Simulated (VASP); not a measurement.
# Pr (P6_3/mmc) in VASP: relaxation of cell and atoms with PBE

Aim: the relaxation of cell and atoms of Pr with PBE.

Program: VASP 6.6.1. These are calculated values, not measurements. Logs are shortened: lines on timing, memory, paths and dates and some standing lists are left out, and cuts for length are marked.

## (1) The cell of the first run

Symmetry: P6_3/mmc, No. 194, hexagonal system. The conventional cell has a = 3.655 Å, b = 3.655 Å, c = 5.970 Å, α = 90.00°, β = 90.00°, γ = 120.00°. Within 4.8 Å of Pr (site symmetry -6m2) lie 12 Pr at 3.66 Å.

## (2) Relaxation of cell and atoms, PBE, collinear spin, ferromagnetic start

Contents of INCAR:

```
SYSTEM = Pr
ALGO     = Normal         ! electronic algorithm
EDIFF    = 1E-6           ! SCF threshold, eV
EDIFFG   = -0.03          ! ionic threshold
ENCUT    = 600            ! plane-wave cutoff, eV
GGA      = PE             ! functional
IBRION   = 2              ! ionic algorithm
ISIF     = 3              ! what is computed and relaxed
ISMEAR   = 0              ! smearing method
ISPIN    = 2              ! spin polarisation
LASPH    = .TRUE.         ! aspherical terms in the spheres
LCHARG   = .FALSE.        ! write CHGCAR
LMAXMIX  = 6              ! l up to which the mixer works
LORBIT   = 11             ! projections on sites
LREAL    = .FALSE.        ! projectors in reciprocal space
LWAVE    = .FALSE.        ! write WAVECAR
MAGMOM   = 2 2            ! initial moments
NELM     = 150            ! most SCF steps
NSW      = 80             ! ionic steps
PREC     = Accurate       ! precision mode
SIGMA    = 0.05           ! smearing width, eV
```

Contents of KPOINTS:

```
k-points
0
G
  6 6 4
  0 0 0
```

Contents of POSCAR:

```
Pr
1.0
    3.6552103579      0.0000000000      0.0000000000
   -1.8276051790      3.1655050262      0.0000000000
    0.0000000000      0.0000000000      5.9701769180
Pr
2
Direct
    0.3333333333      0.6666666667      0.7500000000
    0.6666666667      0.3333333333      0.2500000000
```

Potentials or basis: VASP PAW PBE potentials, release 64 (Pr).

On the command line:

```sh
$ cat potpaw_PBE.64/Pr/POTCAR > POTCAR
$ mpirun -np 1 vasp_std > vasp.out
```

OUTCAR:

```text
SYSTEM = Pr
   EDIFF = 1E-6
   EDIFFG = -0.03
   ENCUT = 600
   GGA = PE
   IBRION = 2
   ISIF = 3
   ISMEAR = 0
   ISPIN = 2
   LASPH = .TRUE.
   LORBIT = 11
   LREAL = .FALSE.
   NELM = 150
   NSW = 80
   PREC = Accurate

 ion  position               nearest neighbor table
   1  0.333  0.667  0.750-
   2  0.667  0.333  0.250-

  LATTYP: Found a hexagonal cell.
 ALAT       =     3.6552103579
 C/A-ratio  =     1.6333333334

  Lattice vectors:

 A1 = (   3.6552103579,   0.0000000000,   0.0000000000)
 A2 = (  -1.8276051790,   3.1655050262,   0.0000000000)
 A3 = (   0.0000000000,   0.0000000000,   5.9701769180)

Analysis of symmetry for initial positions (statically):
=====================================================================
 Subroutine PRICEL returns:
 Original cell was already a primitive cell.

 Routine SETGRP: Setting up the symmetry group for a
 hexagonal supercell.

 Subroutine GETGRP returns: Found 24 space group operations
 (whereof 12 operations were pure point group operations)
 out of a pool of 24 trial point group operations.

The static configuration has the point symmetry D_3d.
 The point group associated with its full space group is D_6h.

Analysis of symmetry for dynamics (positions and initial velocities):
=====================================================================
 Subroutine PRICEL returns:
 Original cell was already a primitive cell.

 Routine SETGRP: Setting up the symmetry group for a
 hexagonal supercell.

 Subroutine GETGRP returns: Found 24 space group operations
 (whereof 12 operations were pure point group operations)
 out of a pool of 24 trial point group operations.

The dynamic configuration has the point symmetry D_3d.
 The point group associated with its full space group is D_6h.

Analysis of structural, dynamic, and magnetic symmetry:
=====================================================================
 Subroutine PRICEL returns:
 Original cell was already a primitive cell.

 Routine SETGRP: Setting up the symmetry group for a
 hexagonal supercell.

 Subroutine GETGRP returns: Found 24 space group operations
 (whereof 12 operations were pure point group operations)
 out of a pool of 24 trial point group operations.

The overall configuration has the point symmetry D_3d.
 The point group associated with its full space group is D_6h.

 Subroutine INISYM returns: Found 24 space group operations
 (whereof 12 operations are pure point group operations),
 and found     1 'primitive' translations

----------------------------------------------------------------------------------------

                                     Primitive cell

  volume of cell :      69.0785

  direct lattice vectors                    reciprocal lattice vectors
     3.655210358  0.000000000  0.000000000     0.273582066  0.157952679  0.000000000
    -1.827605179  3.165505026  0.000000000     0.000000000  0.315905358  0.000000000
     0.000000000  0.000000000  5.970176918     0.000000000  0.000000000  0.167499224

  length of vectors
     3.655210358  3.655210358  5.970176918     0.315905358  0.315905358  0.167499224

  position of ions in fractional coordinates (direct lattice)
     0.333333333  0.666666667  0.750000000
     0.666666667  0.333333333  0.250000000

  ion indices of the primitive-cell ions
   primitive index   ion index
                 1           1
                 2           2

----------------------------------------------------------------------------------------

 KPOINTS: k-points

Automatic generation of k-mesh.
 Grid dimensions read from file:
 generate k-points for:    6    6    4

 Generating k-lattice:

  Cartesian coordinates                     Fractional coordinates (reciprocal lattice)
     0.045597011  0.026325447  0.000000000     0.166666667 -0.000000000  0.000000000
     0.000000000  0.052650893  0.000000000     0.000000000  0.166666667  0.000000000
     0.000000000  0.000000000  0.041874806     0.000000000  0.000000000  0.250000000

  Length of vectors
     0.052650893  0.052650893  0.041874806

  Shift w.r.t. Gamma in fractional coordinates (k-lattice)
     0.000000000  0.000000000  0.000000000

 Subroutine IBZKPT returns following result:
 ===========================================

 Found     21 irreducible k-points:

 Following reciprocal coordinates:
            Coordinates               Weight
  0.000000  0.000000  0.000000      1.000000
  0.166667  0.000000  0.000000      6.000000
  0.333333  0.000000  0.000000      6.000000
  0.500000  0.000000  0.000000      3.000000
  0.166667  0.166667  0.000000      6.000000
  0.333333  0.166667  0.000000     12.000000
[... 13 lines left out ...]
  0.333333  0.166667  0.500000     12.000000
  0.333333  0.333333  0.500000      2.000000
   k-points           NKPTS =     21   k-points in BZ     NKDIM =     21   number of bands    NBANDS=     19
   number of dos      NEDOS =    301   number of ions     NIONS =      2
   total plane-waves  NPLWV =  43200
   dimension x,y,z NGX =    30 NGY =   30 NGZ =   48
   dimension x,y,z NGXF=    60 NGYF=   60 NGZF=   96
   ions per type =               2
   NGX,Y,Z   is equivalent  to a cutoff of  13.64, 13.64, 13.37 a.u.
   NGXF,Y,Z  is equivalent  to a cutoff of  27.29, 27.29, 26.73 a.u.
 SYSTEM =  Pr
   PREC   = accura    normal or accurate (medium, high low for compatibility)
   ISTART =      0    job   : 0-new  1-cont  2-samecut
   ICHARG =      2    charge: 1-file 2-atom 10-const
   ISPIN  =      2    spin polarized calculation?
   LNONCOLLINEAR =      F non collinear calculations
   LSORBIT =      F    spin-orbit coupling
   LASPH  =      T    aspherical Exc in radial PAW
   ENCUT  =  600.0 eV  44.10 Ry    6.64 a.u.   7.30  7.30 11.92*2*pi/ulx,y,z
   NELM   =    150;   NELMIN=  2; NELMDL= -5     # of ELM steps
   EDIFF  = 0.1E-05   stopping-criterion for ELM
   LREAL  =      F    real-space projection
   EDIFFG = -.3E-01   stopping-criterion for IOM
   NSW    =     80    number of steps for IOM
   IBRION =      2    ionic relax: 0-MD 1-quasi-New 2-CG
   NFREE  =      1    steps in history (QN), initial steepest desc. (CG)
   ISIF   =      3    stress and relaxation
   ISYM   =      2    0-nonsym 1-usesym 2-fastsym
   POTIM  = 0.5000    time-step for ionic-motion
   TEBEG  =    0.0;   TEEND  =   0.0 temperature during run
   PSTRESS=    0.0 pullay stress
   NELECT =      26.0000    total number of electrons
   NUPDOWN=      -1.0000    fix difference up-down
   EMIN   =  10.00;   EMAX   =-10.00  energy-range for DOS
   EFERMI =   0.00;   METHOD = LEGACY
   ISMEAR =     0;   SIGMA  =   0.05  broadening in eV -4-tet -1-fermi 0-gaus
   EFERMI_NEDOS =   21; number of points for ismear=-14 and -15
   IALGO  =     38    algorithm
   IMIX   =      4    mixing-type and parameters
     AMIX     =   0.40;   BMIX     =  1.00
     AMIX_MAG =   1.60;   BMIX_MAG =  1.00
  volume/ion in A,a.u.               =      34.54       233.08
  Fermi-wavevector in a.u.,A,eV,Ry     =   1.182003  2.233661 19.009109  1.397130
  Thomas-Fermi vector in A             =   2.318265
   LORBIT       =     11    0 simple, 1 ext, 2 COOP (PROOUT), +10 PAW based schemes
   GGA     = PE    functional components
   LHFCALC =     F    Hartree Fock is set to
   AEXX    =    0.0000 exact exchange contribution
   IVDW    =     0    specifies the selected vdW correction
   LEPSILON=     F    determine dielectric tensor
   LRPA    =     F    only Hartree local field effects (RPA)
 conjugate gradient relaxation of ions
 spin polarized calculation
 Gauss-broadening in eV      SIGMA  =   0.05
  energy-cutoff  :      600.00
  volume of cell :       69.08
 maximum number of plane-waves:      2340
 NGX is ok and might be reduce to    30
   NGX = 15   NGY = 15   NGZ = 23

--------------------------------------- Ionic step        1  -------------------------------------------

 number of electron      25.9999998 magnetization       5.8741000

 Free energy of the ion-electron system (eV)
  ---------------------------------------------------
  ext. energy  EPLUGINS =         0.00000000
  ---------------------------------------------------
  free energy    TOTEN  =       -10.65409114 eV

  energy without entropy =      -10.61799886  energy(sigma->0) =      -10.63604500

 E-fermi :   6.0704     XC(G=0):  -9.9203

 val. band max:        6.0689224683   @ k =   0.1667   0.0000   0.2500
 cond. band min:       6.0752519950   @ k =   0.3333   0.0000   0.5000
 fundamental gap:      0.0063295268
 Fermi energy:         6.0703997287

 spin component 1

 k-point     1 :       0.0000    0.0000    0.0000
  band No.  band energies     occupation
      1     -30.1020      1.00000
      2     -29.9369      1.00000
      3     -12.7433      1.00000
      4     -11.6115      1.00000
      5     -11.6115      1.00000
      6     -11.4607      1.00000
[... 11 lines left out ...]
     18       6.0826      0.36514
     19       6.1474      0.01471

 k-point     2 :       0.1667    0.0000    0.0000
  band No.  band energies     occupation
      1     -30.0655      1.00000
      2     -29.9195      1.00000
      3     -12.6375      1.00000
      4     -11.8739      1.00000
      5     -11.7126      1.00000
      6     -11.6901      1.00000
[... 1015 lines left out ...]
 VOLUME and BASIS-vectors are now :
 -----------------------------------------------------------------------------
  energy-cutoff  :      600.00
  volume of cell :       63.98
      direct lattice vectors                 reciprocal lattice vectors
     3.568338946  0.000000000 -0.000000000     0.280242436  0.161798046 -0.000000000
    -1.784169473  3.090272177 -0.000000000    -0.000000000  0.323596092 -0.000000000
     0.000000000  0.000000000  5.801997188     0.000000000  0.000000000  0.172354444

 POSITION                                       TOTAL-FORCE (eV/Angst)
 -----------------------------------------------------------------------------------
     -0.00000      2.06018      4.35150        -0.000000      0.000000      0.000000
      1.78417      1.03009      1.45050         0.000000     -0.000000      0.000000
 -----------------------------------------------------------------------------------
    total drift:                               -0.000000      0.000000     -0.000000

  FREE ENERGIE OF THE ION-ELECTRON SYSTEM (eV)
  ---------------------------------------------------
  free  energy   TOTEN  =       -10.8626705338 eV

  energy  without entropy=      -10.8367612683  energy(sigma->0) =      -10.84971590

--------------------------------------- Ionic step        5  -------------------------------------------

 number of electron      26.0000004 magnetization       5.9010745

 Free energy of the ion-electron system (eV)
  ---------------------------------------------------
  ext. energy  EPLUGINS =         0.00000000
  ---------------------------------------------------
  free energy    TOTEN  =       -10.86369797 eV

  energy without entropy =      -10.83793572  energy(sigma->0) =      -10.85081684

 E-fermi :   6.7012     XC(G=0): -10.2704

 val. band max:        6.7006737319   @ k =   0.1667   0.0000   0.2500
 cond. band min:       6.7027492745   @ k =   0.3333   0.1667   0.5000
 fundamental gap:      0.0020755425
 Fermi energy:         6.7012084948

 spin component 1

 k-point     1 :       0.0000    0.0000    0.0000
  band No.  band energies     occupation
      1     -29.3273      1.00000
      2     -29.0844      1.00000
      3     -12.1921      1.00000
      4     -10.7447      1.00000
      5     -10.7447      1.00000
      6     -10.5219      1.00000
[... 11 lines left out ...]
     18       6.9887      0.00000
     19       7.0504      0.00000

 k-point     2 :       0.1667    0.0000    0.0000
  band No.  band energies     occupation
      1     -29.2784      1.00000
      2     -29.0632      1.00000
      3     -12.0607      1.00000
      4     -11.0689      1.00000
      5     -10.8478      1.00000
      6     -10.8443      1.00000
[... 907 lines left out ...]
 VOLUME and BASIS-vectors are now :
 -----------------------------------------------------------------------------
  energy-cutoff  :      600.00
  volume of cell :       63.74
      direct lattice vectors                 reciprocal lattice vectors
     3.577134617  0.000000000 -0.000000000     0.279553360  0.161400207 -0.000000000
    -1.788567308  3.097889451 -0.000000000    -0.000000000  0.322800415 -0.000000000
     0.000000000  0.000000000  5.752021312     0.000000000  0.000000000  0.173851929

 POSITION                                       TOTAL-FORCE (eV/Angst)
 -----------------------------------------------------------------------------------
     -0.00000      2.06526      4.31402        -0.000000     -0.000000      0.000000
      1.78857      1.03263      1.43801         0.000000      0.000000      0.000000
 -----------------------------------------------------------------------------------
    total drift:                               -0.000000      0.000000     -0.000000

  FREE ENERGIE OF THE ION-ELECTRON SYSTEM (eV)
  ---------------------------------------------------
  free  energy   TOTEN  =       -10.8636979657 eV

  energy  without entropy=      -10.8379357233  energy(sigma->0) =      -10.85081684

 reached required accuracy - stopping structural energy minimisation

 total charge

# of ion       s       p       d       f       tot
--------------------------------------------------
    1        1.999   5.261   0.643   2.166  10.068
    2        1.999   5.261   0.643   2.166  10.068
--------------------------------------------------
tot          3.997  10.522   1.285   4.332  20.136

 magnetization (x)

# of ion       s       p       d       f       tot
--------------------------------------------------
    1       -0.004  -0.020   0.214   2.112   2.302
    2       -0.004  -0.020   0.214   2.112   2.302
--------------------------------------------------
tot         -0.008  -0.039   0.429   4.223   4.605
```

Run time: 18 min. Hardware: 1 thread of Intel Xeon Platinum 8488C (Sapphire Rapids), shared host; peak memory 0.27 GiB.

Results:

```yaml
Free_energy: -10.8637 eV
Relaxed_volume: 31.87 Å³/atom
Relaxed_cell: a = 3.577 Å, b = 3.577 Å, c = 5.752 Å, α = 90.00°, β = 90.00°, γ = 120.00°
Space_group_after_relaxing_to_0.1_Å: P6_3/mmc (No. 194)
Energy_gained_by_relaxing: 104.8 meV/atom
Ionic_steps: 5
Pressure_after_relaxing: -0.1 GPa
Net_moment: 5.90 μB per cell
Site_moments: Pr +2.30 μB
Valence_electrons_inside_the_program's_atomic_spheres: Pr 10.07
```

The path:
```csv
step,energy change (eV),largest force (eV/Å),pressure (GPa),volume (Å³)
1,0.0000,0.0000,-2.34,69.08
2,-0.2071,0.0000,-0.10,64.16
3,-0.2071,0.0000,-0.13,64.15
4,-0.2086,0.0000,-0.09,63.98
5,-0.2096,0.0000,-0.08,63.74
```

Final structure:
```
Pr
1.0
     3.57713    0.00000    0.00000
    -1.78857    3.09789    0.00000
     0.00000    0.00000    5.75202
Pr
2
Direct
  0.33333 0.66667 0.75000
  0.66667 0.33333 0.25000
```

Caveat: the magnetic or orbital state may not be the lowest; the highest band is partly filled, so the run has too few bands; spin-orbit coupling is left out, which moves the levels of the heavy elements; semilocal functionals describe open f shells poorly, which spoils levels, moments and volumes. The state reached can hang on the start; a lower one may exist.
